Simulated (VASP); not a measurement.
The cell holds one Zr (hcp) (0 0 0 1) slab, with vacuum along c, ions free to move until forces fall under 0.03 eV/Å, no reconstruction beyond this cell, dipole correction on.

Here is the system:

```
CELL_PARAMETERS angstrom
      3.22982     0.00000     0.00000
     -1.61491     2.79711     0.00000
      0.00000     0.00000    25.45582
ATOMIC_POSITIONS crystal
  Zr 0.66667 0.33333 0.44728
  Zr 0.33333 0.66667 0.35226
  Zr 0.66667 0.33333 0.64774
  Zr 0.33333 0.66667 0.55272
```

Calculation: PBE GGA, VASP's PBE PAW potentials (set 64) (plane waves; VASP 6.6.1). Run with 400 eV cut-off, 10×10×1 Γ-centred mesh, first-order Methfessel-Paxton smearing of 0.10 eV, potentials Zr_sv.

Slab and bulk use different k-meshes, so the surface energy is good to a few per cent at best.

Task: Predict its surface energy, work function, band gap (on the k-mesh).

Result: 
The surface energy is 1.62 J/m². The work function is 4.17 eV and the band gap (on the k-mesh) is none (metal, semimetal or under 0.01 eV).

The cell is a thin slab with vacuum, built from Zr (hcp): (001) face.
